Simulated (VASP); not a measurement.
Calculation: PBEsol GGA, VASP's PBE PAW potentials (set 64) (plane waves; VASP).

VASP ran on this input.

**KPOINTS**
```
k-points along high-symmetry lines
15
Line-mode
Reciprocal
  0.000000   0.000000   0.000000 ! GAMMA
  0.000000   0.500000   0.000000 ! X

  0.000000   0.500000   0.000000 ! X
  0.500000   0.500000   0.000000 ! M

  0.500000   0.500000   0.000000 ! M
  0.000000   0.000000   0.000000 ! GAMMA

  0.000000   0.000000   0.000000 ! GAMMA
  0.500000   0.500000   0.500000 ! R

  0.500000   0.500000   0.500000 ! R
  0.000000   0.500000   0.000000 ! X

  0.500000   0.500000   0.500000 ! R
  0.500000   0.500000   0.000000 ! M
```

File POSCAR:
```
ZrRh
3.2492970
  0.9999999785   0.0000000000   0.0000000000
  0.0000000000   0.9999999785   0.0000000000
  0.0000000000   0.0000000000   0.9999999785
Zr Rh
1 1
Direct
  0.5000000000   0.5000000000   0.5000000000
  0.0000000000   0.0000000000   0.0000000000
```

### INCAR
```
# general
SYSTEM  = ZrRh
PREC    = Accurate
ENCUT   = 400
LREAL   = .FALSE.
LASPH   = .TRUE.
ICHARG  = 11

# electronic loop
EDIFF   = 1E-7
NELM    = 100
ALGO    = Normal
LMAXMIX = 4

# smearing
ISMEAR  = 0
SIGMA   = 0.05

# functional
GGA     = PS

# output
LWAVE   = .FALSE.
LCHARG  = .FALSE.
LORBIT  = 11
```

POTCAR, in this order: Zr_sv Rh_pv (PBE.64 set). Program: vasp_std. Read from the step before: CHGCAR.

Output

OSZICAR:
```
       N       E                     dE             d eps       ncg     rms          rms(c)
DAV:   1     0.227100710224E+03    0.22710E+03   -0.14225E+04  3164   0.135E+03
DAV:   2    -0.856292119505E+01   -0.23566E+03   -0.23258E+03  3456   0.433E+02
DAV:   3    -0.187980351618E+02   -0.10235E+02   -0.10143E+02  5335   0.758E+01
DAV:   4    -0.190254865797E+02   -0.22745E+00   -0.22690E+00  3608   0.850E+00
DAV:   5    -0.190313628459E+02   -0.58763E-02   -0.58731E-02  4358   0.103E+00
DAV:   6    -0.190314493228E+02   -0.86477E-04   -0.86475E-04  3676   0.114E-01
DAV:   7    -0.190314507238E+02   -0.14010E-05   -0.14015E-05  4611   0.126E-02
DAV:   8    -0.190314507367E+02   -0.12946E-07   -0.12547E-07  3035   0.135E-03
   1 F= -.19031451E+02 E0= -.19029576E+02  d E =-.374950E-02
```

File OUTCAR:
```
 val. band max:       10.8775868066   @ k =   0.4643   0.4643   0.0000

 cond. band min:      10.9046198579   @ k =   0.3214   0.5000   0.0000



 k-point     1 :       0.0000    0.0000    0.0000
  band No.  band energies     occupation
      1     -37.8754      2.00000
      2     -35.3216      2.00000
      3     -35.3216      2.00000
      4     -35.3216      2.00000
      5     -15.7229      2.00000
      6     -15.7229      2.00000
      7     -15.7229      2.00000
      8       4.1178      2.00000
      9       6.0359      2.00000
     10       6.0359      2.00000
     11       8.8047      2.00000
     12       8.8047      2.00000
     13       8.8047      2.00000
     14      12.3445      0.00000
     15      12.3445      0.00000
     16      15.5873      0.00000
     17      15.5873      0.00000

 k-point     2 :       0.0000    0.0357    0.0000
  band No.  band energies     occupation
      1     -37.8752      2.00000
      2     -35.3219      2.00000
      3     -35.3215      2.00000
      4     -35.3215      2.00000
      5     -15.7297      2.00000
      6     -15.7226      2.00000
      7     -15.7226      2.00000
      8       4.1444      2.00000
      9       6.0476      2.00000
     10       6.0558      2.00000
     11       8.8023      2.00000
     12       8.8023      2.00000
     13       8.8107      2.00000
     14      12.3190      0.00000
     15      12.3546      0.00000
     16      15.4926      0.00000
     17      15.5408      0.00000

 k-point     3 :       0.0000    0.0714    0.0000
  band No.  band energies     occupation
      1     -37.8745      2.00000
      2     -35.3228      2.00000
      3     -35.3213      2.00000
      4     -35.3213      2.00000
      5     -15.7495      2.00000
      6     -15.7218      2.00000
      7     -15.7218      2.00000
      8       4.2239      2.00000
      9       6.0826      2.00000
     10       6.1146      2.00000
     11       8.7953      2.00000
     12       8.7953      2.00000
...
```

The density is held fixed in this step, so its total energy and stress have no physical meaning.

The structure comes from a computed database's ZrRh entry (Pm-3m); how it stands against other phases isn't given here. It was relaxed first. The electron count is odd and the run is not spin-polarised, which forces a metal.
